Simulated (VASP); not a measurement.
Level of theory: RPBE GGA, VASP's PBE PAW potentials (set 64) (plane waves; VASP 6.6.1).

A VASP calculation is set up with these files.

INCAR:
```
SYSTEM = HgSe
PREC = Accurate
ENCUT = 520
EDIFF = 1E-6
NELM = 100
ALGO = Normal
LREAL = .FALSE.
LASPH = .TRUE.
ISMEAR = 1
SIGMA = 0.1
GGA = RP
LMAXMIX = 6
LWAVE = .FALSE.
LCHARG = .FALSE.
IBRION = 2
ISIF = 3
NSW = 60
EDIFFG = -0.01
```

### POSCAR
```
HgSe
1
   -0.0000000000     3.1807988615     3.1807988615
    3.1807988615     0.0000000000     3.1807988615
    3.1807988615     3.1807988615     0.0000000000
Hg Se
1 1
Direct
  0.0000000000   0.0000000000   0.0000000000
  0.2500000000   0.2500000000   0.2500000000
```

File KPOINTS:
```
Automatic mesh
0
Gamma
9 9 9
0 0 0
```

POTCAR, in this order: Hg Se (PBE.64 set). Program: vasp_std.

Output of the run:

**OUTCAR**
```
 ion  position               nearest neighbor table
   1  0.000  0.000  0.000-   2 2.75   2 2.75   2 2.75   2 2.75
   2  0.250  0.250  0.250-   1 2.75   1 2.75   1 2.75   1 2.75
  LATTYP: Found a face centered cubic cell.
 ALAT       =     6.3615977230
 Subroutine PRICEL returns:
 Original cell was already a primitive cell.
 Subroutine GETGRP returns: Found 24 space group operations
The static configuration has the point symmetry T_d .
The dynamic configuration has the point symmetry T_d .
 Subroutine INISYM returns: Found 24 space group operations
 Subroutine IBZKPT returns following result:
 Found     35 irreducible k-points:

 Following reciprocal coordinates:
            Coordinates               Weight
  0.000000  0.000000  0.000000      1.000000
  0.111111  0.000000  0.000000      8.000000
  0.222222  0.000000  0.000000      8.000000
  0.333333  0.000000  0.000000      8.000000
  0.444444  0.000000  0.000000      8.000000
  0.111111  0.111111  0.000000      6.000000
  0.222222  0.111111  0.000000     24.000000
  0.333333  0.111111  0.000000     24.000000
  0.444444  0.111111  0.000000     24.000000
 -0.444444  0.111111  0.000000     24.000000
 -0.333333  0.111111  0.000000     24.000000
 -0.222222  0.111111  0.000000     24.000000
 -0.111111  0.111111  0.000000     12.000000
  0.222222  0.222222  0.000000      6.000000
  0.333333  0.222222  0.000000     24.000000
  0.444444  0.222222  0.000000     24.000000
 -0.444444  0.222222  0.000000     24.000000
 -0.333333  0.222222  0.000000     24.000000
 -0.222222  0.222222  0.000000     12.000000
  0.333333  0.333333  0.000000      6.000000
  0.444444  0.333333  0.000000     24.000000
 -0.444444  0.333333  0.000000     24.000000
 -0.333333  0.333333  0.000000     12.000000
  0.444444  0.444444  0.000000      6.000000
...
```

OSZICAR:
```
       N       E                     dE             d eps       ncg     rms          rms(c)
DAV:   1     0.113108162261E+03    0.11311E+03   -0.84961E+03   918   0.121E+03
DAV:   2     0.149573593935E+01   -0.11161E+03   -0.10563E+03   995   0.277E+02
DAV:   3    -0.366866349243E+01   -0.51644E+01   -0.51360E+01  1100   0.604E+01
DAV:   4    -0.370020534837E+01   -0.31542E-01   -0.31535E-01   970   0.486E+00
DAV:   5    -0.370039715208E+01   -0.19180E-03   -0.19180E-03  1075   0.363E-01    0.630E+00
DAV:   6    -0.341318732004E+01    0.28721E+00   -0.59719E-01  1315   0.109E+01    0.505E+00
DAV:   7    -0.340817561665E+01    0.50117E-02   -0.11626E-01  1020   0.273E+00    0.236E+00
DAV:   8    -0.340966663414E+01   -0.14910E-02   -0.13123E-02   920   0.157E+00    0.195E-01
DAV:   9    -0.340982399228E+01   -0.15736E-03   -0.18839E-03  1085   0.621E-01    0.647E-02
DAV:  10    -0.340991510021E+01   -0.91108E-04   -0.22512E-04   935   0.196E-01    0.398E-02
DAV:  11    -0.340997530697E+01   -0.60207E-04   -0.15691E-04   925   0.120E-01    0.196E-02
DAV:  12    -0.340997180638E+01    0.35006E-05   -0.15468E-05  1045   0.577E-02    0.719E-03
DAV:  13    -0.340997290849E+01   -0.11021E-05   -0.29162E-06   935   0.117E-02    0.243E-03
DAV:  14    -0.340997321697E+01   -0.30848E-06   -0.77000E-07   803   0.645E-03
   1 F= -.34099732E+01 E0= -.34100629E+01  d E =-.340997E+01
```

### OUTCAR
```
------------------------ aborting loop because EDIFF is reached ----------------------------------------
  FORCE on cell =-STRESS in cart. coord.  units (eV):
  Direction    XX          YY          ZZ          XY          YZ          ZX
  --------------------------------------------------------------------------------------
  Total        0.0046566      0.0046566      0.0046566      0.0000000     -0.0000000      0.0000000
  in kB        0.1159155      0.1159155      0.1159155      0.0000000     -0.0000000      0.0000000
  external PRESSURE =       0.1159155 kB  Pullay stress =       0.0000000 kB
  volume of cell :       64.36
      direct lattice vectors                 reciprocal lattice vectors
     0.000000000  3.180798862  3.180798862    -0.157193215  0.157193215  0.157193215
     3.180798862  0.000000000  3.180798862     0.157193215 -0.157193215  0.157193215
     3.180798862  3.180798862  0.000000000     0.157193215  0.157193215 -0.157193215
  FREE ENERGIE OF THE ION-ELECTRON SYSTEM (eV)
  ---------------------------------------------------
  free  energy   TOTEN  =        -3.4099732170 eV

  energy  without entropy=       -3.4102423033  energy(sigma->0) =       -3.41006291

 reached required accuracy - stopping structural energy minimisation
```
(Selected blocks of OUTCAR.)

The compound is HgSe in the zinc blende structure. It was relaxed first, which changed the volume by +15 %. The start is the result of an earlier pass.
